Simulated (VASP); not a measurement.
Output of a VASP run:

### OSZICAR
```
       N       E                     dE             d eps       ncg     rms          rms(c)
DAV:   1     0.386273963472E+03    0.38627E+03   -0.15978E+04   920   0.139E+03
DAV:   2    -0.136711007876E+02   -0.39995E+03   -0.39254E+03   966   0.481E+02
DAV:   3    -0.425685508150E+02   -0.28897E+02   -0.28274E+02  1340   0.114E+02
DAV:   4    -0.439613241858E+02   -0.13928E+01   -0.13903E+01  1409   0.275E+01
DAV:   5    -0.439950686122E+02   -0.33744E-01   -0.33741E-01  1295   0.335E+00    0.301E+01
DAV:   6    -0.419886070740E+02    0.20065E+01   -0.75090E+00  1431   0.233E+01    0.114E+01
DAV:   7    -0.416010190237E+02    0.38759E+00   -0.15864E+00  1143   0.766E+00    0.376E+00
DAV:   8    -0.415344857617E+02    0.66533E-01   -0.29727E-01  1280   0.504E+00    0.102E+00
DAV:   9    -0.415285803635E+02    0.59054E-02   -0.15400E-02  1293   0.951E-01    0.185E-01
DAV:  10    -0.415285630642E+02    0.17299E-04   -0.10566E-03  1287   0.327E-01    0.434E-02
DAV:  11    -0.415285631504E+02   -0.86194E-07   -0.49870E-05  1368   0.626E-02    0.114E-02
DAV:  12    -0.415285613377E+02    0.18127E-05   -0.65414E-06  1158   0.196E-02    0.288E-03
DAV:  13    -0.415285616672E+02   -0.32952E-06   -0.44745E-07   719   0.612E-03
   1 F= -.41528562E+02 E0= -.41528576E+02  d E =-.415286E+02
```

### OUTCAR
```
------------------------ aborting loop because EDIFF is reached ----------------------------------------
  FORCE on cell =-STRESS in cart. coord.  units (eV):
  Direction    XX          YY          ZZ          XY          YZ          ZX
  --------------------------------------------------------------------------------------
  Total       -0.0022964     -0.0022964     -0.0022964      0.0000000     -0.0000000      0.0000000
  in kB       -0.0603599     -0.0603599     -0.0603599      0.0000000     -0.0000000      0.0000000
  external PRESSURE =      -0.0603599 kB  Pullay stress =       0.0000000 kB
  volume of cell :       60.95
      direct lattice vectors                 reciprocal lattice vectors
     3.935502895  0.000000000  0.000000000     0.254097132  0.000000000  0.000000000
     0.000000000  3.935502895  0.000000000     0.000000000  0.254097132  0.000000000
     0.000000000  0.000000000  3.935502895     0.000000000  0.000000000  0.254097132
  FREE ENERGIE OF THE ION-ELECTRON SYSTEM (eV)
  ---------------------------------------------------
  free  energy   TOTEN  =       -41.5285616672 eV

  energy  without entropy=      -41.5286052299  energy(sigma->0) =      -41.52857619

 reached required accuracy - stopping structural energy minimisation
```
(Selected blocks of OUTCAR.)

POSCAR:
```
ZrIr3
1
    3.9355028947     0.0000000000     0.0000000000
    0.0000000000     3.9355028947     0.0000000000
   -0.0000000000     0.0000000000     3.9355028947
Zr Ir
1 3
Direct
  0.0000000000   0.0000000000   0.0000000000
  0.5000000000   0.5000000000   0.0000000000
  0.0000000000   0.5000000000   0.5000000000
  0.5000000000   0.0000000000   0.5000000000
```

### Question
Write an INCAR and KPOINTS that could have produced this output.

### Answer
This is not unique; one that fits is the input of the run itself, PBEsol GGA, plane waves, VASP's PBE PAW potentials (set 64).

**INCAR**
```
SYSTEM = ZrIr3
PREC = Accurate
ENCUT = 400
EDIFF = 1E-6
NELM = 100
ALGO = Normal
LREAL = .FALSE.
LASPH = .TRUE.
ISMEAR = 1
SIGMA = 0.1
GGA = PS
LMAXMIX = 6
LWAVE = .FALSE.
LCHARG = .FALSE.
IBRION = 2
ISIF = 3
NSW = 60
EDIFFG = -0.02
```

**KPOINTS**
```
Automatic mesh
0
gamma
 7 7 7
0 0 0
```

POTCAR, in this order: Zr_sv Ir (PBE.64 set). Program: vasp_std.

The structure comes from a computed database's ZrIr3 entry (Pm-3m); how it stands against other phases isn't given here. It was relaxed first. The start is the result of an earlier pass. The electron count is odd and the run is not spin-polarised, which forces a metal.
